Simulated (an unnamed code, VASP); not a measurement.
**Te3P in VASP and in the unnamed code**

The input INCAR:

```
SYSTEM = Te3P
PREC = Accurate
ENCUT = 600
EDIFF = 1E-7
ISMEAR = 0
SIGMA = 0.1
LREAL = .False.
LASPH = .True.
NELM = 100
ALGO = Normal
ISIF = 3
LWAVE = .False.
LCHARG = .False.
GGA = PE
IBRION = 2
NSW = 100
EDIFFG = -0.01
```

Contents of KPOINTS:

```
Automatic mesh
0
Gamma
  10 10 12
  0 0 0
```

The input POSCAR:

```
Te3P
1.0
    5.1041027697      0.0000000000      0.0000000000
    0.0000000000      5.1041027697      0.0000000000
    0.0000000000      0.0000000000      3.8709974657
Te P
3 1
Direct
    0.0000000000      0.5000000000      0.5000000000
    0.5000000000      0.0000000000      0.5000000000
    0.5000000000      0.5000000000      0.0000000000
    0.0000000000      0.0000000000      0.0000000000
```

Input for the unnamed code:

```yaml
crystal:
  lattice:
    - [5.1041027697, 0.0, 0.0]
    - [0.0, 5.1041027697, 0.0]
    - [0.0, 0.0, 3.8709974657]
  atoms:
    - { symbol: Te, position: [0.0, 0.5, 0.5] }
    - { symbol: Te, position: [0.5, 0.0, 0.5] }
    - { symbol: Te, position: [0.5, 0.5, 0.0] }
    - { symbol: P, position: [0.0, 0.0, 0.0] }
basis:
  ecutwfc: 420
kpoints:
  mp_grid: { grid: [10, 10, 12] }
hamiltonian:
  xc: pbe
scf:
  occupations: { method: gaussian, width: 0.1 }
output:
  forces: true
  stress: true
  eigenvalues: true
relax:
  adjacent_minimum: "off"
  f_tol: 0.01
  max_steps: 80
  cell: { stress_tol: 0.05 }
```

Alike in both runs: task relaxation of cell and atoms; functional PBE; k mesh 10 × 10 × 12; occupations gaussian, width 0.1 eV; no spin polarisation.

|  | VASP | unnamed code |
| --- | --- | --- |
| version | VASP 6.6.1 | unnamed code |
| potentials or method | VASP PAW PBE potentials, release 64 (Te, P) | scalar-relativistic, plane waves, PAW |
| plane-wave cutoff (eV) | 600 | 420 |
| valence electrons in the cell | 23 | 53 |

|  | VASP | unnamed code | unnamed code less VASP |
| --- | --- | --- | --- |
| gap on the k mesh at the Fermi level, each at its own relaxed structure (eV) | none | none | - |
| relaxed volume (Å³/atom) | 25.12 | 25.15 | +0.029 |
| relaxed cell length with the largest relative difference (Å) | 5.218 | 5.220 | +0.0027 |
| energy change over the relaxation (meV/atom) | -7 | -8 | -0.3 |

A gap of «none» marks a metal or a gap that the smearing closes. The two sets of potentials don't hold the same shells in valence.

Caveats: the bands computed are all filled at some k points, so no gap is given. The runs have no spin-orbit coupling, so splittings on Te are missing.

Cost of the runs:

|  | VASP | unnamed code |
| --- | --- | --- |
| wall time | not given | 127 s |
| run on | 1 core | 1 thread |
| processor | Intel Xeon 6975P-C (Granite Rapids) | Arm Neoverse V2 |
| launch command | `mpirun -np 1 vasp_std > vasp.out` | `dft run input.yaml --threads 1 --pin off --max-ram 2560MiB --backend cpu --events-out ev --progress --plain --runs-dir out` |

Each run was timed once on a shared host, so it is rough. The unnamed code's time covers its whole relaxation, of 6 steps. The unnamed code was a development build.
